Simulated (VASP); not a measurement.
## ZrPbO3 in VASP 6.6.1, single-point calculation

INCAR

```
AMIX = 0.2
NBANDS = 30
NSW = 0
LDAU = .TRUE.
ISIF = 2
BMIX = 0.0001
ENCUT = 520
SIGMA = 0.005
EDIFF = 1E-7
LDAUL = -1 2 -1
LDAUU = 0 4.0 0
LWAVE = .FALSE.
IBRION = -1
LDAUTYPE = 2
PREC = Accurate
LASPH = .TRUE.
GGA = PE
LMAXMIX = 4
ISMEAR = -5
LREAL = .FALSE.
LDAUJ = 0 0 0
LCHARG = .FALSE.
NELM = 67
```

KPOINTS

```
KPOINTS created by Atomic Simulation Environment
0
Gamma
6 6 6
0 0 0
```

POSCAR

```
Pb Zr O
 1.0000000000000000
     4.2427218677000003    0.0000000000000000    0.0000000000000000
     0.0000000000000000    4.2427218677000003    0.0000000000000000
     0.0000000000000000    0.0000000000000000    4.2427218677000003
 Pb  Zr  O
   1   1   3
Cartesian
  0.0000000000000000  0.0000000000000000  0.0000000000000000
  2.1213609338500001  2.1213609338500001  2.1213609338500001
  2.1213609338500001  2.1213609338500001  0.0000000000000000
  2.1213609338500001  0.0000000000000000  2.1213609338500001
  0.0000000000000000  2.1213609338500001  2.1213609338500001
```

The recommended PBE PAW datasets give the neutral cell 44 valence electrons.

Command

```
mpirun -np 1 vasp_std
```

OSZICAR

```
N       E                     dE             d eps       ncg     rms          rms(c)
DAV:   1     0.521237738178E+03    0.52124E+03   -0.22330E+04  1200   0.162E+03
DAV:   2     0.139945401712E+02   -0.50724E+03   -0.47925E+03  1306   0.467E+02
DAV:   3    -0.430783825344E+02   -0.57073E+02   -0.55978E+02  1706   0.160E+02
DAV:   4    -0.462251813916E+02   -0.31468E+01   -0.31396E+01  1938   0.304E+01
DAV:   5    -0.463253494201E+02   -0.10017E+00   -0.10014E+00  1702   0.417E+00    0.259E+01
DAV:   6    -0.381518512433E+02    0.81735E+01   -0.14501E+01  1628   0.243E+01    0.150E+01
DAV:   7    -0.370647508330E+02    0.10871E+01   -0.83014E+00  1816   0.165E+01    0.840E+00
DAV:   8    -0.373685412569E+02   -0.30379E+00   -0.38385E+00  1538   0.157E+01    0.575E+00
DAV:   9    -0.369909671581E+02    0.37757E+00   -0.25101E+00  1576   0.120E+01    0.229E+00
DAV:  10    -0.369689844360E+02    0.21983E-01   -0.22459E-01  1648   0.352E+00    0.936E-01
DAV:  11    -0.369675296812E+02    0.14548E-02   -0.17889E-02  1830   0.109E+00    0.392E-01
DAV:  12    -0.369653419129E+02    0.21878E-02   -0.44969E-03  1598   0.572E-01    0.211E-01
DAV:  13    -0.369650208632E+02    0.32105E-03   -0.27791E-03  1888   0.586E-01    0.326E-02
DAV:  14    -0.369650689354E+02   -0.48072E-04   -0.39118E-04  1422   0.126E-01    0.284E-02
DAV:  15    -0.369650605339E+02    0.84016E-05   -0.30255E-05  1768   0.791E-02    0.951E-03
DAV:  16    -0.369650613237E+02   -0.78981E-06   -0.81914E-06  1752   0.193E-02    0.861E-03
DAV:  17    -0.369650619251E+02   -0.60144E-06   -0.38939E-06  1558   0.255E-02    0.261E-03
DAV:  18    -0.369650617417E+02    0.18345E-06   -0.54855E-07  1268   0.856E-03    0.170E-03
DAV:  19    -0.369650618075E+02   -0.65858E-07   -0.72448E-08   886   0.210E-03
   1 F= -.36965062E+02 E0= -.36965062E+02  d E =0.000000E+00
```

From OUTCAR

```
k-points           NKPTS =     20   k-points in BZ     NKDIM =     20   number of bands    NBANDS=     30

   NELECT =      44.0000    total number of electrons

   dimension x,y,z NGX =    32 NGY =   32 NGZ =   32
   dimension x,y,z NGXF=    64 NGYF=   64 NGZF=   64

  energy-cutoff  :      520.00
  volume of cell :       76.37
      direct lattice vectors                 reciprocal lattice vectors
     4.242721868  0.000000000  0.000000000     0.235697750  0.000000000  0.000000000
     0.000000000  4.242721868  0.000000000     0.000000000  0.235697750  0.000000000
     0.000000000  0.000000000  4.242721868     0.000000000  0.000000000  0.235697750

 k-points in reciprocal lattice and weights: KPOINTS created by Atomic Simulation Env
   0.00000000  0.00000000  0.00000000       0.005
   0.16666667  0.00000000  0.00000000       0.028
   0.33333333  0.00000000  0.00000000       0.028
   0.50000000  0.00000000  0.00000000       0.014
   0.16666667  0.16666667  0.00000000       0.056
   0.33333333  0.16666667  0.00000000       0.111
   0.50000000  0.16666667  0.00000000       0.056
   0.33333333  0.33333333  0.00000000       0.056
   ...

 E-fermi :   5.1194

 k-point     1 :       0.0000    0.0000    0.0000
  band No.  band energies     occupation
      1     -43.0901      2.00000
      2     -21.1297      2.00000
      3     -21.1297      2.00000
      4     -21.1297      2.00000
      5     -11.6106      2.00000
      6     -11.2706      2.00000
      7     -11.2706      2.00000
      8     -10.9285      2.00000
      9     -10.9285      2.00000
     10     -10.9285      2.00000
     11     -10.6801      2.00000
     12     -10.6801      2.00000
     13      -1.4002      2.00000
     14       2.5453      2.00000
     15       2.5453      2.00000
     16       2.5453      2.00000
     17       4.0988      2.00000
     18       4.0988      2.00000
     19       4.0988      2.00000
     20       4.4414      2.00000
     21       4.4414      2.00000
     22       4.4414      2.00000
     23       9.2730      0.00000
     24       9.2730      0.00000
     25       9.2730      0.00000
     26      10.9862      0.00000
     27      10.9862      0.00000
     28      10.9862      0.00000
     29      12.3475      0.00000
     30      12.3475      0.00000

 k-point     2 :       0.1667    0.0000    0.0000
  band No.  band energies     occupation
      1     -43.0895      2.00000
      2     -21.1762      2.00000
      3     -21.1286      2.00000
      4     -21.1286      2.00000
      5     -11.5173      2.00000
      6     -11.2316      2.00000
      7     -11.1912      2.00000
      8     -10.9321      2.00000
      9     -10.9321      2.00000
     10     -10.9282      2.00000
     11     -10.7199      2.00000
     12     -10.6277      2.00000
     13      -1.5747      2.00000
     14       2.5963      2.00000
     15       2.6022      2.00000
     16       2.6022      2.00000
     17       3.9364      2.00000
     18       3.9364      2.00000
     19       4.0096      2.00000
     20       4.0390      2.00000
     21       4.4094      2.00000
     22       4.4094      2.00000
     23       9.2874      0.00000
     24       9.6450      0.00000
     25       9.6450      0.00000
     26       9.7916      0.00000
     27      10.9311      0.00000
     28      10.9311      0.00000
     29      12.3906      0.00000
     30      13.1404      0.00000

 ...

  Total       -0.9765878     -0.9765878     -0.9765878      0.0000000     -0.0000000      0.0000000
  in kB      -20.4874639    -20.4874639    -20.4874639      0.0000000     -0.0000000      0.0000000
  external PRESSURE =     -20.4874639 kB  Pullay stress =       0.0000000 kB

 POSITION                                       TOTAL-FORCE (eV/Angst)
 -----------------------------------------------------------------------------------
      0.00000      0.00000      0.00000         0.000000      0.000000      0.000000
      2.12136      2.12136      2.12136         0.000000      0.000000      0.000000
      2.12136      2.12136      0.00000         0.000000      0.000000      0.000000
      2.12136      0.00000      2.12136         0.000000      0.000000      0.000000
      0.00000      2.12136      2.12136         0.000000      0.000000      0.000000
 -----------------------------------------------------------------------------------
    total drift:                                0.000000     -0.000000     -0.000000

  FREE ENERGIE OF THE ION-ELECTRON SYSTEM (eV)
  ---------------------------------------------------
  free  energy   TOTEN  =       -36.9650618075 eV

  energy  without entropy=      -36.9650618075  energy(sigma->0) =      -36.96506181
```

It converged. Results: gap between bands v and c on the k mesh 2.18 eV; least direct gap on the k mesh 2.39 eV; pressure -2.0 GPa. Band v is the last that the valence electrons fill when counted band by band, and c is the next.

On sound settings PBE gives a gap of 2.21 eV on its mesh and a pressure of -5.6 GPa for the intended cell.

The run took about 50 s on one core of a shared host (Intel Xeon Platinum 8488C) and held 0.2 GiB at most.
